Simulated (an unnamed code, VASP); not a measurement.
# InGaAs2: VASP beside the unnamed code, part 2 of 2

Wanted: the spread between two codes on one cell, functional and k mesh. The cell is invented: As first built, before any earlier steps moved the atoms (in the runner's words): ordered cell of the InGaAs line on the GaAs structure. It may not be a known or stable phase. The cell is taken from a series of VASP runs on this material, whose earlier steps may have relaxed, scaled or displaced it; both programs get it as it stands.

VASP 6.6.1 and the unnamed code.

So far: The starting structure; VASP: relaxation of cell and atoms, LDA.

**3. The unnamed code: relaxation of cell and atoms, LDA**

Level of this step: the unnamed code beside VASP: Kohn-Sham DFT, plane waves, LDA (unnamed code).

The unnamed code runs on its default PAW (the set named soft_2) files.

The same cell, functional (in two slightly different forms), mesh and smearing now go to the unnamed code, which takes its cutoff from its data sets.

Contents of input.yaml:

```yaml
crystal:
  lattice:
    - [5.8539706416, 0.0, 0.0]
    - [0.0, 5.807363208, 0.0]
    - [0.0, 0.0, 5.807363208]
  atoms:
    - { symbol: In, position: [0.0, 0.0, 0.0] }
    - { symbol: In, position: [0.0, 0.5, 0.5] }
    - { symbol: As, position: [0.2698156771, 0.25, 0.25] }
    - { symbol: As, position: [0.2698156771, 0.75, 0.75] }
    - { symbol: As, position: [0.7301843229, 0.25, 0.75] }
    - { symbol: As, position: [0.7301843229, 0.75, 0.25] }
    - { symbol: Ga, position: [0.5, 0.0, 0.5] }
    - { symbol: Ga, position: [0.5, 0.5, 0.0] }
hamiltonian:
  xc: lda
  pseudopotentials: { kind: paw }
kpoints:
  mp_grid: { grid: [6, 6, 6] }
scf:
  occupations: { method: gaussian, width: 0.05 }
relax:
  f_tol: 0.01
  max_steps: 60
  cell: { stress_tol: 0.05 }
output:
  forces: true
  stress: true
```

On the command line:

```console
$ dft run input.yaml --threads 4 --pin off --max-ram 9216MiB --backend cpu --events-out ev --progress --plain --runs-dir out
```

Numbers of over 12 decimals in the logs are rounded to 6 here.

The log of the run:

```text
Engine: dft, x86_64-unknown-linux-gnu
Pseudopotentials: kind: paw
Pseudopotential: In, paw, valence charge 13, recommended cutoff 420 eV (normal), In.paw
Pseudopotential: As, paw, valence charge 15, recommended cutoff 420 eV (normal), As.paw
Pseudopotential: Ga, paw, valence charge 13, recommended cutoff 420 eV (normal), Ga.paw
Functional definition: SPW92
  exchange = slater_x
  correlation = pw_c
Crystal: 8 atoms, lattice volume = 197.428 Å³
Basis set: ecut = 420 eV, 3887 PW (Γ)
Bands: 68, of which v1, the nominal top of the filled ones, is band 56 counted from 1 (55 counted from 0)
Symmetry: 16 space group operations
Space group: P-4m2 (ITA 115), of the structure as read, at distance tolerance 5.8e-5 Å
k-points: 40 of 216 (time reversal used)
Non-local potential: In, projectors of the file, l = 0: 2, l = 1: 2, l = 2: 2, l = 3: 2
Non-local potential: As, projectors of the file, l = 0: 2, l = 1: 2, l = 2: 3, l = 3: 1
Non-local potential: Ga, projectors of the file, l = 0: 2, l = 1: 2, l = 2: 3, l = 3: 1
PAW form: soft (Blöchl's): semilocal exchange-correlation on the pseudo side does not see the compensation charge
PAW frozen core: In, regenerated for the run's functional, and the local potential with it (the file was generated under x = pbe(κ = 0.804, μ = 0.219515), c = pbe(β = 0.066725))
PAW frozen core: As, regenerated for the run's functional, and the local potential with it (the file was generated under x = pbe(κ = 0.804, μ = 0.219515), c = pbe(β = 0.066725))
PAW frozen core: Ga, regenerated for the run's functional, and the local potential with it (the file was generated under x = pbe(κ = 0.804, μ = 0.219515), c = pbe(β = 0.066725))
PAW one-centre angular grid: In, 590 points (default); XC on 64 Gauss nodes
PAW one-centre angular grid: As, 590 points (default); XC on 64 Gauss nodes
PAW one-centre angular grid: Ga, 590 points (default); XC on 64 Gauss nodes
Initial density: superposition of atomic densities (neutral atoms: chi_scale 0, normalization atom), corrected by the library's trained network
Initial wavefunctions: pseudopotential atomic-orbital guess
Functional: x = slater, c = lda
SCF iter   1: F=—  HF=-37424.945779 eV  |F-HF|=—  |Δ(HF+E_count)|=         —  Δρ=6.29e-3  dr2=5.65e-2  ethr=1.77e-3  ⟨swp⟩=6.6  Hψ=10569  notcnv=0  defer=12
preconditioner: auto → Resta (q_TF=auto, 2.482 Å⁻¹)  ε∞=3.5  [insulator: Δε(μ)=0.476 eV  Ē_g=14.276 eV  σ=0.050 eV  W_gap=0.50  n_scr=56 (ndim 8)  ℏωp=22.4 eV  f_vac=0.087  D(μ)=0.21/eV (n_scr^D=0)  ε∞_Penn≈3.5]
SCF iter   2: F=—  HF=-37424.926380 eV  |F-HF|=—  |Δ(HF+E_count)|=   1.94e-2  Δρ=3.04e-3  dr2=1.22e-2  ethr=5.05e-5  ⟨swp⟩=2.0  Hψ=4235  notcnv=0  defer=212
SCF iter   3: F=—  HF=-37424.923788 eV  |F-HF|=—  |Δ(HF+E_count)|=   2.59e-3  Δρ=6.37e-4  dr2=7.25e-4  ethr=1.09e-5  ⟨swp⟩=2.0  Hψ=3891  notcnv=0  defer=212
SCF iter   4: F=—  HF=-37424.923704 eV  |F-HF|=—  |Δ(HF+E_count)|=   8.41e-5  Δρ=2.67e-4  dr2=1.26e-4  ethr=6.48e-7  ⟨swp⟩=2.0  Hψ=4648  notcnv=0  defer=212
SCF iter   5: F=—  HF=-37424.923655 eV  |F-HF|=—  |Δ(HF+E_count)|=   4.91e-5  Δρ=9.57e-5  dr2=2.01e-5  ethr=1.12e-7  ⟨swp⟩=2.0  Hψ=3863  notcnv=0  defer=212
SCF iter   6: F=—  HF=-37424.923654 eV  |F-HF|=—  |Δ(HF+E_count)|=   7.66e-7  Δρ=2.57e-5  dr2=1.70e-6  ethr=1.79e-8  ⟨swp⟩=2.0  Hψ=3894  notcnv=0  defer=212
SCF iter   7: F=—  HF=-37424.923654 eV  |F-HF|=—  |Δ(HF+E_count)|=   2.36e-7  Δρ=8.33e-6  dr2=1.30e-7  ethr=1.51e-9  ⟨swp⟩=2.0  Hψ=4696  notcnv=0  defer=212
SCF iter   8: F=-37424.923654 eV  HF=-37424.923654 eV  |F-HF|=1.40e-9  |Δ(HF+E_count)|=   1.04e-8  Δρ=1.38e-6  dr2=3.80e-9  ethr=8.93e-11  ⟨swp⟩=4.0  Hψ=9587  notcnv=0
SCF 1 converged in 8 iterations: F = -37424.923654 eV  dr2 = 3.80e-9
  greatest PAW one-centre occupation: 0.999 electrons in one spin orbital (limit 2), on the As atom at site 3 (counted from 0), in its partial waves of l = 2
relax step   1: F+E_penalty+E_count = -37424.92365407 eV  Δ(F+E_penalty+E_count) = +0.000e0 eV  max|allowed force component| = 5.144e-4 eV/Å  Δτ_max = 0.0000 Å  P = -0.229 GPa  Ω = 197.428 Å³  (8 SCF iters, dr2 threshold 1.00e-7 eV, accepted)
[...]
relax step   2: F+E_penalty+E_count = -37424.92423021 eV  Δ(F+E_penalty+E_count) = -5.761e-4 eV  max|allowed force component| = 1.715e-2 eV/Å  Δτ_max = 0.0011 Å  P = +0.040 GPa  Ω = 196.635 Å³  energy of the carried Pulay correction = +1.427e-4 eV  (5 SCF iters, dr2 threshold 1.32e-7 eV, accepted)
[...]
relax step   3: F+E_penalty+E_count = -37424.92427269 eV  Δ(F+E_penalty+E_count) = -4.248e-5 eV  max|allowed force component| = 2.666e-3 eV/Å  Δτ_max = 0.0016 Å  P = +0.002 GPa  Ω = 196.731 Å³  energy of the carried Pulay correction = +1.254e-4 eV  (4 SCF iters, dr2 threshold 1.84e-8 eV, accepted)
[...]
relax step   4: F+E_penalty+E_count = -37424.92415037 eV  Δ(F+E_penalty+E_count) = +1.223e-4 eV  max|allowed force component| = 2.658e-3 eV/Å  Δτ_max = 0.0000 Å  P = +0.002 GPa  Ω = 196.731 Å³  stress off target by 2.73e-3 GPa  SCF on the basis re-selected at this cell (its energy is not comparable with the rows above)  (5 SCF iters)
basis re-selected at this cell: Δ(F+E_penalty+E_count) = +1.223e-4 eV, ΔP = -0.000 GPa vs the last step (what re-selecting the basis moved, of the pressure what is left beyond the Pulay correction that the steps carried, after the strain that the cell walked since its last selection, with what the two solves' SCF thresholds leave and, on support functions, any second-order correction that the steps lacked; it is no m [...]
SCF converged after 5 iterations
Free energy (F): -37424.924150 eV
Harris-Foulkes:  -37424.924150 eV  (|F-HF|=0.00e0)
Internal energy: -37424.923885 eV  (E = F + TS)
E sigma→0 (E₀):  -37424.924017 eV
Entropy (-TS):   -0.000266 eV (-0.033 meV/atom)
Fermi energy:    8.025944 eV
--- Per-component energies (eV) ---
  E_band       = -1266.131561
  E_kinetic    = 1138.833396
  E_local      = -14396.044985  (includes V_loc(G=0)·N_el)
  E_nonlocal   = -1067.116318
  E_hartree    = 7113.748588
  E_xc         = -881.709270
  E_vxc        = -639.329660  (∫ρ·V_xc dr)
  E_paw        = -18873.118578  (= ΣΔE_a)
  E_vpaw       = -529.971282  (= ΣTr[D̂ρ^β])
  E_aug_tail   = -0.000182  (compensation charges beyond the density's cutoff)
  E_ewald      = -10471.843488
  E_core_change = 12.326953  (= ΣΔE_core)
  E_smearing   = -0.000266  (= −TS)
  E_closure    = -0.000000  (closes the sum)
  Σ components = -37424.924150   (vs F -37424.924150, Δ=0.00e0)
--- Forces (eV/Å), atoms counted from 1 ---
  atom   1  In    -0.00000000     0.00000000     0.00000000
  atom   2  In    -0.00000000     0.00000000     0.00000000
  atom   3  As    -0.00265846    -0.00000000     0.00000000
  atom   4  As    -0.00265846     0.00000000    -0.00000000
  atom   5  As     0.00265846    -0.00000000     0.00000000
  atom   6  As     0.00265846    -0.00000000     0.00000000
  atom   7  Ga    -0.00000000    -0.00000000     0.00000000
  atom   8  Ga    -0.00000000    -0.00000000     0.00000000
  max |Σ_I F_I| component: 5.72e-17 eV/Å
--- Stress (GPa, compression-positive) ---
        0.002728      -0.000000       0.000000
       -0.000000       0.001303       0.000000
        0.000000       0.000000       0.001303
  P = ⅓ Tr σ = 0.0018 GPa (0.018 kbar)
--- Relaxed structure (3 steps of the walk, 3 accepted, 1 SCFs on fresh bases) ---
  F+E_penalty+E_count = -37424.92415037 eV   max|allowed force component| = 2.658e-3 eV/Å   (the final SCF, on the basis selected at the relaxed cell)
  cell:  # Å, volume = 196.7308 Å³
    - [5.847310, 1.9472968784388763e-19, 3.7960746063497073e-19]
    - [1.9317931262819435e-19, 5.800403, 0]
    - [3.765851479862053e-19, 0, 5.800403]
  atoms:
    - { symbol: In, position: [0, 0, 0] }
    - { symbol: In, position: [0, 0.500000, 0.500000] }
    - { symbol: As, position: [0.269912, 0.250000, 0.250000] }
    - { symbol: As, position: [0.269912, 0.750000, 0.750000] }
    - { symbol: As, position: [0.730088, 0.250000, 0.750000] }
    - { symbol: As, position: [0.730088, 0.750000, 0.250000] }
    - { symbol: Ga, position: [0.5, 0, 0.500000] }
    - { symbol: Ga, position: [0.5, 0.500000, 0] }
```

Wall time 29 s (4 threads of Intel Xeon Platinum 8375C at 2.90GHz (Ice Lake), shared host); peak memory 0.83 GiB.

**4. Comparison**

Known differences besides the potentials themselves: the two LDA forms differ slightly; both relaxations stop at a tolerance, which leaves soft axes loose, and VASP keeps its plane-wave basis; the data sets hold 112 valence electrons in the unnamed code (default PAW (the set named soft_2) files) and 72 in VASP; the cutoff is 420 eV in the unnamed code and 500 eV in VASP; VASP's log shows a relativistic correction to its local exchange, the unnamed code's none; the unnamed code adds a Pulay correction to the stress that steers its cell, VASP none. Total energies have different zeros and are not compared.

Compared:

```
                                         quantity  unnamed   VASP  difference
                                      volume (Å³)  196.73  197.43     -0.35 %
edge a after relaxation, in the typed setting (Å)   5.847   5.854     -0.11 %
edge b after relaxation, in the typed setting (Å)   5.800   5.807     -0.12 %
```

The walks stopped with 0.00 GPa left in the unnamed code and -0.01 GPa in VASP; each walk ends within a tolerance, so the volume difference is uncertain by about these residues over the bulk modulus, most in soft cells.

**5. What came out**

```yaml
difference_in_volume_relaxation_of_cell_and_atoms_lda: -0.35 %
```

In words: The difference in volume is -0.35 % (relaxation of cell and atoms, LDA), within the 1.2 % picked in this series as the mark of a large difference, as far as the stopping tolerances let one tell. How closely two codes agree says nothing of how well the functional describes the real material.

[Lines on the potential files, build, host, timing and source positions are cut from VASP's logs without a mark.]

[Logs are printed without paths, hosts, clocks, repeated set-up lines and the standing remarks that a program may print on its own settings, such as how far it seeks lower states.]

[Hosts, paths, dates, database ids (printed as entryN), source tags and the programs' standing remarks are cut or masked in the printed files.]
